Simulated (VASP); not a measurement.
Wanted: the native input for a VASP 6.6.1 run.

| Quantity | Value |
| --- | --- |
| Task | single point |
| Functional | PBE |
| Dispersion | D3(BJ) |
| Potentials or basis | VASP PAW PBE potentials, release 64 (Al, Bi_d, F) |
| Cutoff | 520 eV |
| k mesh | 6 × 6 × 1 |
| Occupations | gaussian, width 0.1 eV |
| Spin | no spin polarisation |
| Dipole correction | yes |
| Further INCAR settings | ALGO = Normal; EDIFF = 1e-07; NBANDS = 24 |

The structure of AlBiF2 lies in POSCAR:

```
AlBiF2
1.0
    4.7459969952      0.0000000000      0.0000000000
   -2.3729984976      4.1101539641      0.0000000000
    0.0000000000      0.0000000000     33.2533333376
Al Bi F
1 1 2
Direct
    0.3333333333      0.6666666667      0.4912951640
    0.6666666667      0.3333333333      0.4723756412
    0.3333333333      0.6666666667      0.5417719647
    0.6666666667      0.3333333333      0.4110568288
```

The cell was built by a generator and needn't be a form met in nature.

One way to write it, as run:

INCAR

```
  PREC = Accurate
  ENCUT = 520
  EDIFF = 1E-7
  ISMEAR = 0
  SIGMA = 0.1
  LREAL = F
  LASPH = T
  NELM = 100
  ALGO = Normal
  ISIF = 2
  LWAVE = F
  LCHARG = T
  LDIPOL = T
  IDIPOL = 3
  DIPOL = 0.5 0.5 0.479
  GGA = PE
  IVDW = 12
  LELF = T
  LVHAR = T
  LVACPOTAV = T
  NBANDS = 24
```

KPOINTS

```
regular mesh
0
Gamma
  6 6 1
```

Potentials or basis: VASP PAW PBE potentials, release 64 (Al, Bi_d, F).

Command:

```bash
$ cat potpaw_PBE.64/Al/POTCAR potpaw_PBE.64/Bi_d/POTCAR potpaw_PBE.64/F/POTCAR > POTCAR
$ mpirun -np 1 vasp_std > vasp.out
```

It gave:

```
Largest force                          : 0.133 eV/Å
Band gap on the k mesh                 : 0.32 eV, direct
Dispersion energy per atom             : -0.084 eV
Ionisation potential of the upper face : 6.56 eV
```

Caveat: spin-orbit coupling is left out, which as a rule narrows the gap of such compounds by several tenths of an eV.

It took 3.8 min on 1 thread of Intel(R) Xeon(R) 6975P-C (Granite Rapids) (shared host), peak memory 0.72 GiB.
